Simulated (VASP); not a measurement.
# Sr2TlClF2 (an interface model) in VASP: notebook

One crystal, Sr2TlClF2 (an interface model), is run at these levels: PBEsol; tasks: single point, molecular dynamics.

Program: VASP 6.6.1. These are calculated values, not measurements. Logs are shortened: lines on timing, memory, paths and dates and some standing lists are left out, and cuts for length are marked.

### Step 1. Starting point

The cell holds a interface, 6 atoms: a = 4.031 Å, b = 5.693 Å, c = 7.615 Å, α = 89.86°, β = 90.02°, γ = 89.78°.

The cell was built by a generator and needn't be a form met in nature.

### Step 2. Single point, PBEsol

Contents of INCAR:

```
SYSTEM = Sr2TlClF2
ALGO = Fast
EDIFF = 1E-6
ENCUT = 520
GGA = PS
ISIF = 2
ISMEAR = -1
LASPH = .TRUE.
LCHARG = .FALSE.
LREAL = .FALSE.
LWAVE = .FALSE.
NBANDS = 36
NELM = 100
PREC = Accurate
SIGMA = 0.05
```

Contents of KPOINTS:

```
k-points
0
G
  4 3 2
  0 0 0
```

Contents of POSCAR:

```
Sr2TlClF2
1.0
    4.0305810000      0.0076760000     -0.0006670000
    0.0108560000      5.6933740000      0.0070300000
   -0.0012640000      0.0094270000      7.6146740000
Sr F Tl Cl
2 2 1 1
Direct
    0.8133550191      0.9974187346      0.1449873828
    0.3725853680      0.4686717731      0.4188339188
    0.8583809047      0.4933544596      0.1800801004
    0.3894643853      0.9225832696      0.4432875278
    0.1575656988      0.6023829687      0.7522004677
    0.6995815948      0.1081687847      0.7559844577
```

Potentials or basis: VASP PAW PBE potentials, release 64 (Sr_sv, F, Tl_d, Cl).

The run is started by

```
cat potpaw_PBE.64/Sr_sv/POTCAR potpaw_PBE.64/F/POTCAR potpaw_PBE.64/Tl_d/POTCAR potpaw_PBE.64/Cl/POTCAR > POTCAR
mpirun -np 1 vasp_std > vasp.out
```

OUTCAR:

```text
SYSTEM = Sr2TlClF2
   EDIFF = 1E-6
   ENCUT = 520
   GGA = PS
   ISIF = 2
   ISMEAR = -1
   LASPH = .TRUE.
   LREAL = .FALSE.
   NELM = 100
   PREC = Accurate

 ion  position               nearest neighbor table
   1  0.813  0.997  0.145-   3 2.84   4 2.87   3 2.89   6 3.06   4 3.27   2 3.83   5 3.99   2 4.07
                             2 4.09   2 4.29   5 4.59
   2  0.373  0.469  0.419-   4 2.59   3 2.68   3 2.76   5 2.79   4 3.11   6 3.53   1 3.83   1 4.07
                             1 4.09   5 4.13   1 4.29
   3  0.858  0.493  0.180-   2 2.68   2 2.76   1 2.84   1 2.89
   4  0.389  0.923  0.443-   2 2.59   1 2.87   2 3.11   1 3.27
   5  0.158  0.602  0.752-   2 2.79   6 3.37   1 3.99   2 4.13   1 4.59
   6  0.700  0.108  0.756-   1 3.06   5 3.37   2 3.53

  LATTYP: Found a triclinic cell.
 ALAT       =     6.9631465636
 B/A-ratio  =     0.5788458318
 C/A-ratio  =     1.0935688156
 COS(alpha) =     0.0003291216
 COS(beta)  =     0.0022120980
 COS(gamma) =     0.5757297855

  Lattice vectors:

 A1 = (  -4.0197250000,   5.6856980000,   0.0076970000)
 A2 = (  -4.0305810000,  -0.0076760000,   0.0006670000)
 A3 = (  -0.0012640000,   0.0094270000,   7.6146740000)

Analysis of symmetry for initial positions (statically):
=====================================================================
 Subroutine PRICEL returns:
 Original cell was already a primitive cell.

 Routine SETGRP: Setting up the symmetry group for a
 triclinic supercell.

 Subroutine GETGRP returns: Found  1 space group operations
 (whereof  1 operations were pure point group operations)
 out of a pool of  2 trial point group operations.

The static configuration has the point symmetry C_1 .

Analysis of symmetry for dynamics (positions and initial velocities):
=====================================================================
 Subroutine PRICEL returns:
 Original cell was already a primitive cell.

 Routine SETGRP: Setting up the symmetry group for a
 triclinic supercell.

 Subroutine GETGRP returns: Found  1 space group operations
 (whereof  1 operations were pure point group operations)
 out of a pool of  2 trial point group operations.

The dynamic configuration has the point symmetry C_1 .

 Subroutine INISYM returns: Found  1 space group operations
 (whereof  1 operations are pure point group operations),
 and found     1 'primitive' translations

----------------------------------------------------------------------------------------

                                     Primitive cell

  volume of cell :     174.7376

  direct lattice vectors                    reciprocal lattice vectors
     4.030581000  0.007676000 -0.000667000     0.248104097 -0.000473131  0.000041770
     0.010856000  5.693374000  0.007030000    -0.000334539  0.175643680 -0.000217503
    -0.001264000  0.009427000  7.614674000     0.000022041 -0.000162199  0.131325590

  length of vectors
     4.030588364  5.693388690  7.614679940     0.248104552  0.175644133  0.131325692

  position of ions in fractional coordinates (direct lattice)
     0.813355019  0.997418735  0.144987383
     0.372585368  0.468671773  0.418833919
     0.858380905  0.493354460  0.180080100
     0.389464385  0.922583270  0.443287528
     0.157565699  0.602382969  0.752200468
     0.699581595  0.108168785  0.755984458

  ion indices of the primitive-cell ions
   primitive index   ion index
                 1           1
                 2           2
                 3           3
                 4           4
                 5           5
                 6           6

----------------------------------------------------------------------------------------

 KPOINTS: k-points

Automatic generation of k-mesh.
 Grid dimensions read from file:
 generate k-points for:    4    3    2

 Generating k-lattice:

  Cartesian coordinates                     Fractional coordinates (reciprocal lattice)
     0.062026024 -0.000118283  0.000010442     0.250000000 -0.000000000  0.000000000
    -0.000111513  0.058547893 -0.000072501     0.000000000  0.333333333  0.000000000
     0.000011021 -0.000081099  0.065662795     0.000000000  0.000000000  0.500000000

  Length of vectors
     0.062026138  0.058548044  0.065662846

  Shift w.r.t. Gamma in fractional coordinates (k-lattice)
     0.000000000  0.000000000  0.000000000

 Subroutine IBZKPT returns following result:
 ===========================================

 Found     14 irreducible k-points:

 Following reciprocal coordinates:
            Coordinates               Weight
  0.000000  0.000000  0.000000      1.000000
  0.250000 -0.000000  0.000000      2.000000
  0.500000 -0.000000  0.000000      1.000000
  0.000000  0.333333  0.000000      2.000000
  0.250000  0.333333 -0.000000      2.000000
  0.500000  0.333333 -0.000000      2.000000
 -0.250000  0.333333 -0.000000      2.000000
  0.000000 -0.000000  0.500000      1.000000
  0.250000 -0.000000  0.500000      2.000000
[... 39 lines left out ...]
   EFERMI_NEDOS =   21; number of points for ismear=-14 and -15
   IALGO  =     68    algorithm
   IMIX   =      4    mixing-type and parameters
     AMIX     =   0.40;   BMIX     =  1.00
     AMIX_MAG =   1.60;   BMIX_MAG =  1.00
  volume/ion in A,a.u.               =      29.12       196.53
  Fermi-wavevector in a.u.,A,eV,Ry     =   1.106821  2.091588 16.667845  1.225052
  Thomas-Fermi vector in A             =   2.243327
   LORBIT       =      0    0 simple, 1 ext, 2 COOP (PROOUT), +10 PAW based schemes
   GGA     = PS    functional components
   LHFCALC =     F    Hartree Fock is set to
   AEXX    =    0.0000 exact exchange contribution
   IVDW    =     0    specifies the selected vdW correction
   LEPSILON=     F    determine dielectric tensor
   LRPA    =     F    only Hartree local field effects (RPA)
 non-spin polarized calculation
 RMM-DIIS sequential band-by-band and
  energy-cutoff  :      520.00
  volume of cell :      174.74
 maximum number of plane-waves:      4724
 NGX is ok and might be reduce to    30
   NGX = 15   NGY = 21   NGZ = 29

 number of electron      54.0000018 magnetization

 Free energy of the ion-electron system (eV)
  ---------------------------------------------------
  ext. energy  EPLUGINS =         0.00000000
  ---------------------------------------------------
  free energy    TOTEN  =       -22.86037710 eV

  energy without entropy =      -22.82637876  energy(sigma->0) =      -22.84337793

 E-fermi :   2.7660     XC(G=0):  -8.3198

 val. band max:        2.7612928503   @ k =  -0.2500   0.3333  -0.0000
 cond. band min:       2.7673107282   @ k =   0.0000   0.3333   0.5000
 fundamental gap:      0.0060178779
 Fermi energy:         2.7660178650

 k-point     1 :       0.0000    0.0000    0.0000
  band No.  band energies     occupation
      1     -34.2194      2.00000
      2     -34.0399      2.00000
      3     -21.3298      2.00000
      4     -20.5876      2.00000
      5     -16.3040      2.00000
      6     -16.1846      2.00000
[... 28 lines left out ...]
     35       6.1708      0.00000
     36       6.4710      0.00000

 k-point     2 :       0.2500   -0.0000    0.0000
  band No.  band energies     occupation
      1     -34.2140      2.00000
      2     -34.0344      2.00000
      3     -21.3323      2.00000
      4     -20.5830      2.00000
      5     -16.2988      2.00000
      6     -16.2331      2.00000
[... 28 lines left out ...]
     35       5.9385      0.00000
     36       6.4067      0.00000

 k-point     3 :       0.5000   -0.0000    0.0000
  band No.  band energies     occupation
      1     -34.2086      2.00000
      2     -34.0288      2.00000
      3     -21.3350      2.00000
      4     -20.5782      2.00000
      5     -16.3415      2.00000
      6     -16.2531      2.00000
[... 28 lines left out ...]
     35       6.3802      0.00000
     36       6.7745      0.00000
[... 352 lines left out ...]
 k-point    13 :       0.5000    0.3333    0.5000
  band No.  band energies     occupation
      1     -34.2083      2.00000
      2     -34.0287      2.00000
      3     -21.3499      2.00000
      4     -20.5978      2.00000
      5     -16.3208      2.00000
      6     -16.2460      2.00000
[... 28 lines left out ...]
     35       6.3319      0.00000
     36       6.9168      0.00000

 k-point    14 :      -0.2500    0.3333    0.5000
  band No.  band energies     occupation
      1     -34.2135      2.00000
      2     -34.0344      2.00000
      3     -21.3476      2.00000
      4     -20.6028      2.00000
      5     -16.2628      2.00000
      6     -16.2212      2.00000
[... 28 lines left out ...]
     35       6.0991      0.00000
     36       6.6586      0.00000

------------------------ aborting loop because EDIFF is reached ----------------------------------------

  FORCE on cell =-STRESS in cart. coord.  units (eV):
  Direction    XX          YY          ZZ          XY          YZ          ZX
  --------------------------------------------------------------------------------------
  -------------------------------------------------------------------------------------
  Total       -1.7447747     -7.6268530     -0.8245998     -0.4458564      3.5606892     -2.3810538
  in kB      -15.9979192    -69.9309667     -7.5607931     -4.0880778     32.6481233    -21.8319915
  external PRESSURE =     -31.1632263 kB  Pullay stress =       0.0000000 kB

 VOLUME and BASIS-vectors are now :
 -----------------------------------------------------------------------------
  energy-cutoff  :      520.00
  volume of cell :      174.74
      direct lattice vectors                 reciprocal lattice vectors
     4.030581000  0.007676000 -0.000667000     0.248104097 -0.000473131  0.000041770
     0.010856000  5.693374000  0.007030000    -0.000334539  0.175643680 -0.000217503
    -0.001264000  0.009427000  7.614674000     0.000022041 -0.000162199  0.131325590

 POSITION                                       TOTAL-FORCE (eV/Angst)
 -----------------------------------------------------------------------------------
      3.28894      5.68629      1.11050        -0.137144     -0.266220     -0.537868
      1.50629      2.67513      3.19233         0.867622     -0.255659     -1.942031
      3.46490      2.81714      1.37415        -0.064308     -0.179614      1.117136
      1.57922      5.25978      3.38172        -0.027901     -0.483001     -1.518965
      0.64067      3.43789      5.73189        -0.868387      0.924614      2.268417
      2.81994      0.62834      5.75687         0.230118      0.259881      0.613310
 -----------------------------------------------------------------------------------
    total drift:                               -0.000533      0.001673     -0.001339

  FREE ENERGIE OF THE ION-ELECTRON SYSTEM (eV)
  ---------------------------------------------------
  free  energy   TOTEN  =       -22.8603771002 eV

  energy  without entropy=      -22.8263787567  energy(sigma->0) =      -22.84337793
```

Run time: 69 s. Hardware: 1 thread of Intel Xeon 6975P-C (Granite Rapids), shared host; peak memory 0.31 GiB.

Results:

| Item | Value |
| --- | --- |
| Free energy | -22.8604 eV |
| Pressure | -3.1 GPa |
| Largest force | 2.599 eV/Å |
| Band gap on the k mesh | none (metal or under the smearing width) |

Forces on the atoms (eV/Å):
```
Sr  -0.137 -0.266 -0.538
Sr   0.868 -0.256 -1.942
F   -0.064 -0.180  1.117
F   -0.028 -0.483 -1.519
Tl  -0.868  0.925  2.268
Cl   0.230  0.260  0.613
```

Stress tensor (GPa, compression positive):
```
-1.60 -0.41 -2.18
-0.41 -6.99  3.26
-2.18  3.26 -0.76
```

Caveat: the k mesh is coarse (spacing up to 0.41 Å⁻¹), so the values aren't converged; the PAW data sets were made with another functional, which shifts forces and pressure a little. The run has no spin-orbit coupling, so splittings on Tl are missing.

### Step 3. Single point, PBEsol

Contents of INCAR:

```
PREC = Accurate
ENCUT = 520
EDIFF = 1E-6
ISMEAR = -1
SIGMA = 0.05
LREAL = F
LASPH = T
NELM = 100
ALGO = Normal
ISIF = 2
LWAVE = F
LCHARG = T
GGA = PS
LELF = T
LVHAR = T
NBANDS = 36
```

Contents of KPOINTS:

```
regular mesh
0
Gamma
  4 3 2
```

Contents of POSCAR:

```
Sr2TlClF2
1.0
    4.0305810000      0.0076760000     -0.0006670000
    0.0108560000      5.6933740000      0.0070300000
   -0.0012640000      0.0094270000      7.6146740000
Sr F Tl Cl
2 2 1 1
Direct
    0.8058982508      0.9976758213      0.1463183943
    0.3872915368      0.4658634901      0.4124396268
    0.8464468318      0.5225865794      0.1896499832
    0.3802926781      0.9050065386      0.4297418982
    0.1577124713      0.6000181641      0.7560818843
    0.6921284696      0.1218617382      0.7482518571
```

Potentials or basis: VASP PAW PBE potentials, release 64 (Sr_sv, F, Tl_d, Cl).

The run is started by

```
cat potpaw_PBE.64/Sr_sv/POTCAR potpaw_PBE.64/F/POTCAR potpaw_PBE.64/Tl_d/POTCAR potpaw_PBE.64/Cl/POTCAR > POTCAR
mpirun -np 1 vasp_std > vasp.out
```

Run time: 37 s. Hardware: 1 thread of Intel Xeon 6975P-C (Granite Rapids), shared host; peak memory 0.31 GiB.

It converged, with:

```yaml
Free_energy: -23.2659 eV
Pressure: -3.1 GPa
Largest_force: 1.995 eV/Å
Band_gap_on_the_k_mesh: none (metal or under the smearing width)
```

Forces on the atoms (eV/Å):
```
Sr  -0.092 -0.622 -0.470
Sr   0.543  0.048 -1.329
F   -0.026 -0.035  0.960
F    0.080 -0.402 -1.331
Tl  -0.643  0.758  1.730
Cl   0.138  0.253  0.440
```

Stress tensor (GPa, compression positive):
```
-1.54 -0.30 -1.98
-0.30 -6.27  3.20
-1.98  3.20 -1.59
```

Levels at points of the mesh, in eV from the Fermi level:
| k point | band 25 | band 26 | band 27 | band 28 | band 29 | band 30 |
| --- | --- | --- | --- | --- | --- | --- |
| (0.00, 0.00, 0.00) | -3.71 | -3.20 | -0.81 | 0.03 | 0.96 | 1.88 |
| (0.50, 0.00, 0.00) | -3.51 | -3.39 | -0.82 | 0.03 | 0.76 | 1.02 |
| (0.00, 0.00, 0.50) | -3.85 | -3.19 | -1.29 | 0.42 | 1.26 | 1.99 |
| (0.50, 0.00, 0.50) | -3.48 | -3.40 | -0.81 | 0.15 | 0.56 | 1.16 |

Caveat: the k mesh is coarse (spacing up to 0.41 Å⁻¹), so the values aren't converged; the PAW data sets were made with another functional, which shifts forces and pressure a little. Spin-orbit coupling is left out, which matters for the levels of Tl.

### Step 4. Single point, PBEsol

Contents of INCAR:

```
  PREC = Accurate
  ENCUT = 520
  EDIFF = 1E-6
  ISMEAR = -1
  SIGMA = 0.05
  LREAL = False
  LASPH = True
  NELM = 100
  ALGO = Normal
  ISIF = 2
  LWAVE = False
  LCHARG = False
  GGA = PS
  NBANDS = 36
```

Contents of KPOINTS:

```
Automatic mesh
0
Gamma
  4 3 2
```

Contents of POSCAR:

```
Sr2TlClF2
1.0
    4.0305810000      0.0076760000     -0.0006670000
    0.0108560000      5.6933740000      0.0070300000
   -0.0012640000      0.0094270000      7.6146740000
Sr F Tl Cl
2 2 1 1
Direct
    0.7985023831      0.9958089328      0.1463889412
    0.4035166968      0.4635048432      0.4031168907
    0.8349933146      0.5489991143      0.2097494229
    0.3735426331      0.8823434518      0.4015507793
    0.1565302291      0.5989169623      0.7615585407
    0.6868768641      0.1366460304      0.7438820789
```

The run is started by

```
cat potpaw_PBE.64/Sr_sv/POTCAR potpaw_PBE.64/F/POTCAR potpaw_PBE.64/Tl_d/POTCAR potpaw_PBE.64/Cl/POTCAR > POTCAR
mpirun -np 1 vasp_std > vasp.out
```

Run time: 35 s. Hardware: 1 thread of Intel Xeon 6975P-C (Granite Rapids), shared host; peak memory 0.3 GiB.

The run converged. Its results:

- Free energy: -23.7996 eV
- Pressure: -2.4 GPa
- Largest force: 1.360 eV/Å
- Band gap on the k mesh: none (metal or under the smearing width)

Forces on the atoms (eV/Å):
```
Sr  -0.035 -0.932 -0.368
Sr  -0.105  0.168 -0.488
F    0.356 -0.010  0.455
F    0.132  0.044 -1.025
Tl  -0.401  0.561  1.173
Cl   0.054  0.169  0.253
```

Stress tensor (GPa, compression positive):
```
-0.97 -0.19 -2.21
-0.19 -4.53  3.15
-2.21  3.15 -1.81
```

Levels at points of the mesh, in eV from the Fermi level:
```csv
k point,band 25,band 26,band 27,band 28,band 29,band 30
"(0.00, 0.00, 0.00)",-3.93,-3.35,-0.81,0.10,1.07,1.92
"(0.50, 0.00, 0.00)",-3.71,-3.50,-0.83,0.01,0.65,1.04
"(0.00, 0.00, 0.50)",-4.01,-3.35,-1.30,0.67,1.20,1.98
"(0.50, 0.00, 0.50)",-3.69,-3.51,-0.76,0.04,0.58,1.13
```

Caveat: the k mesh is coarse (spacing up to 0.41 Å⁻¹), so the values aren't converged; the PAW data sets were made with another functional, which shifts forces and pressure a little. Spin-orbit coupling is left out, which matters for the levels of Tl.

### Step 5. Molecular dynamics, PBEsol

Contents of INCAR:

```
SYSTEM = Sr2TlClF2
PREC = Accurate ; ENCUT = 520
EDIFF = 1E-5 ; ISMEAR = -1
SIGMA = 0.05 ; LREAL = .FALSE.
LASPH = .TRUE. ; NELM = 100
ALGO = Normal ; ISIF = 2
LWAVE = .FALSE. ; LCHARG = .FALSE.
GGA = PS ; NBANDS = 36
IBRION = 0 ; NSW = 40
POTIM = 1.0 ; TEBEG = 900.0
TEEND = 900.0 ; ISYM = 0
NELMIN = 4 ; RANDOM_SEED = 541978 0 0
MDALGO = 1 ; ANDERSEN_PROB = 0.0
```

Contents of KPOINTS:

```
regular mesh
0
G
  4 3 2
  0 0 0
```

Contents of POSCAR:

```
Sr2TlClF2
1.0
    4.0305810000      0.0076760000     -0.0006670000
    0.0108560000      5.6933740000      0.0070300000
   -0.0012640000      0.0094270000      7.6146740000
Sr F Tl Cl
2 2 1 1
Direct
    0.8196070000      0.9962290000      0.1424250000
    0.3629680000      0.4705750000      0.4199580000
    0.8680250000      0.4633130000      0.1843320000
    0.3976730000      0.9313220000      0.4382350000
    0.1556920000      0.6058940000      0.7509930000
    0.7091340000      0.0975800000      0.7669300000
```

The run is started by

```
cat potpaw_PBE.64/Sr_sv/POTCAR potpaw_PBE.64/F/POTCAR potpaw_PBE.64/Tl_d/POTCAR potpaw_PBE.64/Cl/POTCAR > POTCAR
mpirun -np 1 vasp_std > vasp.out
```

Wall time 7.3 min (1 thread of Intel Xeon 6975P-C (Granite Rapids), shared host); peak memory 0.42 GiB.

The path:
```csv
step,potential energy change (eV),largest force (eV/Å),pressure (GPa),volume (Å³),temperature (K)
1,0.0000,2.8050,-2.93,174.74,893
2,0.0063,2.7911,-2.93,174.74,884
3,0.0096,2.7740,-2.94,174.74,878
4,0.0100,2.7549,-2.93,174.74,878
5,0.0074,2.7330,-2.92,174.74,882
6,0.0018,2.7084,-2.92,174.74,890
7,-0.0067,2.6813,-2.92,174.74,904
8,-0.0181,2.6519,-2.91,174.74,921
9,-0.0325,2.6202,-2.90,174.74,944
10,-0.0498,2.5864,-2.90,174.74,970
11,-0.0700,2.5506,-2.89,174.74,1001
12,-0.0929,2.5129,-2.88,174.74,1037
13,-0.1185,2.4734,-2.87,174.74,1076
14,-0.1468,2.4322,-2.86,174.74,1120
15,-0.1776,2.3895,-2.85,174.74,1168
16,-0.2108,2.3455,-2.84,174.74,1219
17,-0.2463,2.3002,-2.82,174.74,1274
18,-0.2841,2.2538,-2.80,174.74,1333
19,-0.3238,2.2064,-2.78,174.74,1394
20,-0.3655,2.1581,-2.76,174.74,1459
21,-0.4088,2.1091,-2.74,174.74,1526
22,-0.4536,2.0595,-2.71,174.74,1595
23,-0.4998,2.0094,-2.67,174.74,1666
24,-0.5472,1.9590,-2.64,174.74,1740
25,-0.5955,1.9083,-2.60,174.74,1814
26,-0.6444,1.8575,-2.56,174.74,1890
27,-0.6939,1.8067,-2.51,174.74,1967
28,-0.7437,1.7559,-2.45,174.74,2044
29,-0.7936,1.7054,-2.40,174.74,2121
30,-0.8434,1.6550,-2.33,174.74,2198
31,-0.8928,1.6050,-2.27,174.74,2274
32,-0.9418,1.5553,-2.20,174.74,2350
33,-0.9901,1.5061,-2.12,174.74,2425
34,-1.0377,1.4695,-2.03,174.74,2498
35,-1.0843,1.4446,-1.95,174.74,2571
36,-1.1299,1.4199,-1.86,174.74,2641
37,-1.1744,1.3932,-1.76,174.74,2710
38,-1.2177,1.3630,-1.66,174.74,2777
39,-1.2598,1.3325,-1.55,174.74,2842
40,-1.3007,1.2995,-1.44,174.74,2906
```

Caveat: the k mesh is coarse (spacing up to 0.41 Å⁻¹), so the values aren't converged; the PAW data sets were made with another functional, which shifts forces and pressure a little.
